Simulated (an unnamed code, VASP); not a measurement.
**Cross-check of Ta (Ta strained to the junction's net) between VASP and the unnamed code**

One calculation is typed for both programs; each brings its own data sets. How far apart do they land? The structure shown is the end of the unnamed-code relaxation below.

Method: plane waves, with VASP 6.6.1 beside it; PBE, in the unnamed code.

## 1. The structure

Symmetry: I4/mmm, No. 139, tetragonal system. Conventional cell: a = 3.422 Å, b = 3.422 Å, c = 3.198 Å, α = 90.00°, β = 90.00°, γ = 90.00°. Nearest to Ta lie 10 Ta at 2.90 to 3.20 Å.

## 2. The unnamed code: relaxation, PBE

The unnamed code runs on its default PAW (the set named soft_2) files.

This run makes the geometry at which the two programs are then compared.

The input, input.yaml:

```yaml
crystal:
  lattice:
    - [3.422, 0.0, 0.0]
    - [0.0, 3.422, 0.0]
    - [0.0, 0.0, 3.2316]
  atoms:
    - { symbol: Ta, position: [0.0, 0.0, 0.0] }
    - { symbol: Ta, position: [0.5, 0.5, 0.5] }
kpoints:
  mp_grid: { grid: [10, 10, 10] }
scf:
  occupations: { method: fermi_dirac, width: 0.1 }
  max_iter: 150
hamiltonian:
  xc: pbe
relax:
  f_tol: 0.01
  max_steps: 40
  cell: { fix: [a, b, angles] }
```

The run is started by

```bash
$ dft run input.yaml --threads 4 --pin off --max-ram 10240MiB --backend cpu --events-out ev --progress --plain --runs-dir out
```

Numbers of over 12 decimals in the logs are rounded to 6 here.

What it wrote:

```text
Engine: dft, aarch64-unknown-linux-gnu
Pseudopotentials: kind: paw
Pseudopotential: Ta, paw, valence charge 13, recommended cutoff 420 eV (normal), Ta.paw
Functional definition: PBE
  parameter kappa = 0.804
  parameter beta = 0.066725
  exchange = pbe_x(kappa = kappa, mu = beta*pi^2/3)
  correlation = pbe_c(beta = beta)
Crystal: 2 atoms, lattice volume = 37.842 Å³
Basis set: ecut = 420 eV, 727 PW (Γ), exchange–correlation on 48×48×48 points (8 copies of the dense FFT grid, shifted against one another)
Bands: 17, of which v1, the nominal top of the filled ones, is band 13 counted from 1 (12 counted from 0)
Symmetry: 32 space group operations
Space group: I4/mmm (ITA 139), of the structure as read, at distance tolerance 3.4e-5 Å
k-points: 126 of 1000
Non-local potential: Ta, projectors of the file, l = 0: 3, l = 1: 2, l = 2: 2, l = 3: 1
PAW form: soft (Blöchl's): semilocal exchange-correlation on the pseudo side does not see the compensation charge
PAW one-centre angular grid: Ta, 590 points (default); XC on 64 Gauss nodes
Initial density: superposition of atomic densities (neutral atoms: chi_scale 0, normalization atom), corrected by the library's trained network
Initial wavefunctions: pseudopotential atomic-orbital guess
Functional: x = pbe(κ = 0.804, μ = 0.219515), c = pbe(β = 0.066725)
SCF iter   1: F=—  HF=-19864.497535 eV  |F-HF|=—  |Δ(HF+E_count)|=         —  Δρ=2.22e-3  dr2=5.33e-4  ethr=1.77e-3  ⟨swp⟩=5.0  Hψ=9448  notcnv=0
preconditioner: auto → none  [metal: Δε(μ)=0.009 eV  Ē_g=4.735 eV  σ=0.100 eV  W_gap=0.02  n_scr=6 (ndim 8)  ℏωp=19.1 eV  f_vac=0.000  D(μ)=2.88/eV (n_scr^D=30)  sad-step TF]
SCF iter   2: F=—  HF=-19864.498089 eV  |F-HF|=—  |Δ(HF+E_count)|=   5.54e-4  Δρ=1.27e-3  dr2=2.13e-4  ethr=2.05e-6  ⟨swp⟩=2.5  Hψ=4693  notcnv=0
SCF iter   3: F=—  HF=-19864.498271 eV  |F-HF|=—  |Δ(HF+E_count)|=   1.82e-4  Δρ=3.69e-4  dr2=3.66e-5  ethr=8.21e-7  ⟨swp⟩=2.9  Hψ=3835  notcnv=0
SCF iter   4: F=—  HF=-19864.498285 eV  |F-HF|=—  |Δ(HF+E_count)|=   1.35e-5  Δρ=1.51e-4  dr2=4.20e-6  ethr=1.41e-7  ⟨swp⟩=2.9  Hψ=3790  notcnv=0
iter 5 did not close the SCF: its close was put off for the readings that it lacked (scf_convergence_deferred on its scf_iter line)
SCF iter   5: F=-19864.498283 eV  HF=-19864.498283 eV  |F-HF|=4.43e-9  |Δ(HF+E_count)|=   1.40e-6  Δρ=2.24e-5  dr2=5.67e-8  ethr=1.62e-8  ⟨swp⟩=2.1  Hψ=3584  notcnv=0
SCF iter   6: F=-19864.498283 eV  HF=-19864.498283 eV  |F-HF|=2.58e-10  |Δ(HF+E_count)|=   1.89e-8  Δρ=1.45e-6  dr2=4.55e-10  ethr=2.18e-10  ⟨swp⟩=2.0  Hψ=7252  notcnv=0
SCF 1 converged in 6 iterations: F = -19864.498283 eV  dr2 = 4.55e-10
  greatest PAW one-centre occupation: 0.999 electrons in one spin orbital (limit 2), on the Ta atom at site 1 (counted from 0), in its partial waves of l = 0
relax step   1: F+E_penalty+E_count = -19864.49828324 eV  Δ(F+E_penalty+E_count) = +0.000e0 eV  max|allowed force component| = 1.775e-30 eV/Å  Δτ_max = 0.0000 Å  P = -5.682 GPa  Ω = 37.842 Å³  fix = [a, b, alpha, beta, gamma]  reactions: a -7.317, b -7.317 GPa  (6 SCF iters, dr2 threshold 1.00e-7 eV, accepted)
[...]
relax step   2: F+E_penalty+E_count = -19864.49451978 eV  Δ(F+E_penalty+E_count) = +3.763e-3 eV  max|allowed force component| = 4.240e-30 eV/Å  Δτ_max = 0.0000 Å  P = -0.573 GPa  Ω = 36.851 Å³  energy of the carried Pulay correction = +3.346e-4 eV  fix = [a, b, alpha, beta, gamma]  (6 SCF iters, dr2 threshold 2.00e-7 eV, rejected (line search))
[...]
relax step   3: F+E_penalty+E_count = -19864.50138987 eV  Δ(F+E_penalty+E_count) = -3.107e-3 eV  max|allowed force component| = 9.466e-30 eV/Å  Δτ_max = 0.0000 Å  P = -3.789 GPa  Ω = 37.460 Å³  energy of the carried Pulay correction = +1.280e-4 eV  fix = [a, b, alpha, beta, gamma]  reactions: a -5.646, b -5.646 GPa  (6 SCF iters, accepted)
[...]
relax step   4: F+E_penalty+E_count = -19864.50139679 eV  Δ(F+E_penalty+E_count) = -6.921e-6 eV  max|allowed force component| = 8.875e-31 eV/Å  Δτ_max = 0.0000 Å  P = -3.727 GPa  Ω = 37.448 Å³  energy of the carried Pulay correction = +1.321e-4 eV  fix = [a, b, alpha, beta, gamma]  reactions: a -5.591, b -5.591 GPa  (7 SCF iters, dr2 threshold 1.40e-8 eV, accepted)
[...]
relax step   5: F+E_penalty+E_count = -19864.50127504 eV  Δ(F+E_penalty+E_count) = +1.218e-4 eV  max|allowed force component| = 2.958e-31 eV/Å  Δτ_max = 0.0000 Å  P = -3.731 GPa  Ω = 37.448 Å³  fix = [a, b, alpha, beta, gamma]  reactions: a -5.593, b -5.593 GPa  stress off target by 6.70e-3 GPa on what of the cell is left free  SCF on the basis re-selected at this cell (its energy is not comparable with the rows above)  (8 SCF iters)
basis re-selected at this cell: Δ(F+E_penalty+E_count) = +1.218e-4 eV, ΔP = -0.004 GPa vs the last step (what re-selecting the basis moved, of the pressure what is left beyond the Pulay correction that the steps carried, after the strain that the cell walked since its last selection, with what the two solves' SCF thresholds leave and, on support functions, any second-order correction that the steps lacked; it is no m [...]
SCF converged after 8 iterations
Free energy (F): -19864.501275 eV
Harris-Foulkes:  -19864.501275 eV  (|F-HF|=1.46e-11)
Internal energy: -19864.407292 eV  (E = F + TS)
E sigma→0 (E₀):  -19864.454283 eV
Entropy (-TS):   -0.093983 eV (-46.992 meV/atom)
Fermi energy:    17.863377 eV
--- Per-component energies (eV) ---
  E_band       = -228.375376
  E_kinetic    = 729.612276
  E_local      = -1139.881553  (includes V_loc(G=0)·N_el)
  E_nonlocal   = 28.931546
  E_hartree    = 392.716623
  E_xc         = -436.086341
  E_vxc        = -406.982417  (∫ρ·V_xc dr)
  E_paw        = -16792.895343  (= ΣΔE_a)
  E_vpaw       = -225.488754  (= ΣTr[D̂ρ^β])
  E_aug_tail   = 0.000281  (compensation charges beyond the density's cutoff)
  E_ewald      = -2646.804780
  E_smearing   = -0.093983  (= −TS)
  E_closure    = 0.000000  (closes the sum)
  Σ components = -19864.501275   (vs F -19864.501275, Δ=0.00e0)
--- Forces (eV/Å), atoms counted from 1 ---
  atom   1  Ta    -0.00000000    -0.00000000     0.00000000
  atom   2  Ta    -0.00000000    -0.00000000     0.00000000
  max |Σ_I F_I| component: 2.07e-30 eV/Å
--- Stress (GPa, compression-positive) ---
       -5.593266       0.000000       0.000000
        0.000000      -5.593266       0.000000
        0.000000       0.000000      -0.006705
  P = ⅓ Tr σ = -3.7311 GPa (-37.311 kbar)
--- Relaxed structure (4 steps of the walk, 3 accepted, 1 SCFs on fresh bases) ---
  F+E_penalty+E_count = -19864.50127504 eV   max|allowed force component| = 2.958e-31 eV/Å   (the final SCF, on the basis selected at the relaxed cell)
  cell:  # Å, volume = 37.4480 Å³
    - [3.422, 0, 0.0]
    - [0, 3.422, 0.0]
    - [0.0, 0.0, 3.197927]
  atoms:
    - { symbol: Ta, position: [0.0, 0.0, 0.0] }
    - { symbol: Ta, position: [0.5, 0.5, 0.5] }
```

The job ended after 5.7 s (4 threads of Arm Neoverse V1, shared host; peak memory 0.37 GiB).

## 3. VASP: single point, PBE

The same cell, functional, mesh and smearing now go to VASP, with its own data sets.

Lines of VASP's logs that name or quote its potential files are left out.

The input, INCAR:

```
SYSTEM = Ta
PREC = Accurate
ENCUT = 500
EDIFF = 1E-06
NELM = 120
ISMEAR = -1
SIGMA = 0.1
LREAL = .FALSE.
ALGO = Normal
GGA = PE
NBANDS = 17
LASPH = .TRUE.
LORBIT = 11
LWAVE = .FALSE.
LCHARG = .FALSE.
ISIF = 2
GGA_COMPAT = .FALSE.
```

The input, POSCAR:

```
Ta
1.0
    3.4220000000      0.0000000000      0.0000000000
    0.0000000000      3.4220000000      0.0000000000
    0.0000000000      0.0000000000      3.1979273651
Ta
2
Direct
    0.0000000000      0.0000000000      0.0000000000
    0.5000000000      0.5000000000      0.5000000000
```

The input, KPOINTS:

```
Automatic mesh
0
Gamma
10 10 10
0 0 0
```

Potentials, in the order of the species: Ta_pv (PBE family, release 64).

The run is started by

```bash
$ mpirun -np 1 vasp_std
```

What it wrote:

```text
[banner, memory and clock lines left out]
running    1 mpi-ranks, on    1 nodes
 distrk:  each k-point on    1 cores,    1 groups
 distr:  one band on    1 cores,    1 groups

 POSCAR found type information on POSCAR Ta
 POSCAR found :  1 types and       2 ions
 LDA part: xc-table for (Slater+PW92), standard interpolation
 POSCAR, INCAR and KPOINTS ok, starting setup
 FFT: planning ... GRIDC
 FFT: planning ... GRID_SOFT
 FFT: planning ... GRID
 WAVECAR not read
 entering main loop
       N       E                     dE             d eps       ncg     rms          rms(c)
DAV:   1     0.163100270104E+03    0.16310E+03   -0.12390E+04  4284   0.128E+03
DAV:   2    -0.208423069420E+02   -0.18394E+03   -0.18123E+03  5344   0.359E+02
DAV:   3    -0.245769428870E+02   -0.37346E+01   -0.36901E+01  5361   0.492E+01
DAV:   4    -0.246056588628E+02   -0.28716E-01   -0.28641E-01  5171   0.437E+00
DAV:   5    -0.246058789849E+02   -0.22012E-03   -0.22009E-03  5214   0.358E-01    0.178E+01
DAV:   6    -0.238489423499E+02    0.75694E+00   -0.86035E-01  4801   0.845E+00    0.856E+00
DAV:   7    -0.236280621635E+02    0.22088E+00   -0.71517E-01  5146   0.727E+00    0.532E-01
DAV:   8    -0.236259146064E+02    0.21476E-02   -0.12563E-02  4779   0.102E+00    0.190E-01
DAV:   9    -0.236257911385E+02    0.12347E-03   -0.52937E-04  5134   0.217E-01    0.386E-02
DAV:  10    -0.236257760830E+02    0.15056E-04   -0.34470E-05  5294   0.590E-02    0.147E-02
DAV:  11    -0.236257754364E+02    0.64659E-06   -0.38753E-06  4497   0.187E-02
   1 F= -.23625775E+02 E0= -.23578748E+02  d E =-.940551E-01
```

Hardware: 1 MPI rank of Intel Xeon Platinum 8488C (Sapphire Rapids), shared host.

OUTCAR, selected parts (step 3):

```text
ion  position               nearest neighbor table
   1  0.000  0.000  0.000-   2 2.90   2 2.90   2 2.90   2 2.90   2 2.90   2 2.90   2 2.90   2 2.90

  LATTYP: Found a simple tetragonal cell.
 ALAT       =     3.4220000000
 C/A-ratio  =     0.9345199781

 Subroutine GETGRP returns: Found 16 space group operations
 (whereof 16 operations were pure point group operations)

The static configuration has the point symmetry D_4h.

 Found    126 irreducible k-points:

   k-points           NKPTS =    126   k-points in BZ     NKDIM =    126   number of bands    NBANDS=     17

   dimension x,y,z NGX =    28 NGY =   28 NGZ =   24
   dimension x,y,z NGXF=    56 NGYF=   56 NGZF=   48

   ENCUT  =  500.0 eV  36.75 Ry    6.06 a.u.   6.24  6.24  5.83*2*pi/ulx,y,z

   NELECT =      22.0000    total number of electrons

 k-points in reciprocal lattice and weights: Automatic mesh
   0.00000000  0.00000000  0.00000000       0.001
   0.10000000  0.00000000  0.00000000       0.004
   0.20000000  0.00000000  0.00000000       0.004
   0.30000000  0.00000000  0.00000000       0.004
   0.40000000  0.00000000  0.00000000       0.004
   0.50000000  0.00000000  0.00000000       0.002
   0.10000000  0.10000000  0.00000000       0.004
   0.20000000  0.10000000  0.00000000       0.008
   0.30000000  0.10000000  0.00000000       0.008
[...]
0.50000000  0.40000000  0.50000000       0.004
   0.50000000  0.50000000  0.50000000       0.001

 average (electrostatic) potential at core
       1 -36.8810       2 -36.8810

 E-fermi :   5.2055

 k-point     1 :       0.0000    0.0000    0.0000
  band No.  band energies     occupation
    ...
      5     -28.0536      2.00000
      6     -28.0362      2.00000
      7      -2.5887      2.00000
      8       1.5136      2.00000
      9       1.6846      2.00000
     10       5.3844      0.28652
     11       6.2376      0.00007
     12       6.2376      0.00007
     13       8.4186      0.00000
     14       9.5825      0.00000
    ...

 k-point     2 :       0.1000    0.0000    0.0000
  band No.  band energies     occupation
    ...
      5     -28.0720      2.00000
      6     -28.0511      2.00000
      7      -2.3851      2.00000
      8       1.6545      2.00000
      9       1.7920      2.00000
     10       5.3822      0.29198
     11       6.2259      0.00007
     12       6.3329      0.00003
     13       8.1826      0.00000
     14       9.5726      0.00000
    ...

 k-point     3 :       0.2000    0.0000    0.0000
  band No.  band energies     occupation
    ...
      5     -28.1256      2.00000
      6     -28.0946      2.00000
      7      -1.7963      2.00000
      8       2.0217      2.00000
      9       2.0919      2.00000
     10       5.4022      0.24550
     11       6.2197      0.00008
     12       6.6157      0.00000
     13       7.4489      0.00000
     14       9.1404      0.00000
    ...

  Total       -1.2911008     -1.2911008      0.0084808      0.0000000      0.0000000      0.0000000
  in kB      -55.2385325    -55.2385325      0.3628433      0.0000000      0.0000000      0.0000000
  external PRESSURE =     -36.7047406 kB  Pullay stress =       0.0000000 kB

  energy-cutoff  :      500.00
  volume of cell :       37.45
      direct lattice vectors                 reciprocal lattice vectors
     3.422000000  0.000000000  0.000000000     0.292226768  0.000000000  0.000000000
     0.000000000  3.422000000  0.000000000     0.000000000  0.292226768  0.000000000
     0.000000000  0.000000000  3.197927365     0.000000000  0.000000000  0.312702537

 POSITION                                       TOTAL-FORCE (eV/Angst)
 -----------------------------------------------------------------------------------
      0.00000      0.00000      0.00000        -0.000000     -0.000000      0.000000
      1.71100      1.71100      1.59896         0.000000      0.000000     -0.000000
 -----------------------------------------------------------------------------------
    total drift:                                0.000000      0.000000      0.000000

  FREE ENERGIE OF THE ION-ELECTRON SYSTEM (eV)
  ---------------------------------------------------
  free  energy   TOTEN  =       -23.6257754364 eV

  energy  without entropy=      -23.5317203254  energy(sigma->0) =      -23.57874788

 total charge
# of ion       s       p       d       tot
------------------------------------------
    1        0.364   6.162   2.338   8.863
    2        0.364   6.162   2.338   8.863
--------------------------------------------------
tot          0.727  12.324   4.675  17.726

[... 3 further parts left out ...]
```

The run ends at a pressure of -3.67 GPa.

## 4. Comparison

Known differences besides the potentials themselves: the data sets hold 26 valence electrons in the unnamed code (on its default PAW (the set named soft_2) files) and 22 in VASP; the cutoff is 420 eV in the unnamed code and 500 eV in VASP; the unnamed code's pressure holds a Pulay correction, VASP's none. Total energies have different zeros and are not compared.

Both answers:

| quantity | unnamed code | VASP | difference |
| --- | --- | --- | --- |
| pressure (GPa) | -3.73 | -3.67 | -0.06 |

## 5. Outcome

```json
{
 "difference in pressure (single point, PBE)": "-0.061 GPa"
}
```

In words: The difference in pressure is -0.061 GPa (single point, PBE), within the 1 GPa picked in this series as the mark of a large difference. The data sets hold unlike numbers of valence electrons (26 in the unnamed code and 22 in VASP), so part of the differences may come from the potentials. How closely two codes agree says nothing of how well the functional describes the real material.

[Lines on the potential files, build, host, timing and source positions are cut from VASP's logs without a mark.]

[Logs are printed without paths, hosts, clocks, repeated set-up lines and the standing remarks that a program may print on its own settings, such as how far it seeks lower states.]

[Hosts, paths, dates, database ids (printed as entryN), source tags and the programs' standing remarks are cut or masked in the printed files.]

[VASP runs that did not converge can be left out without a line of their own.]
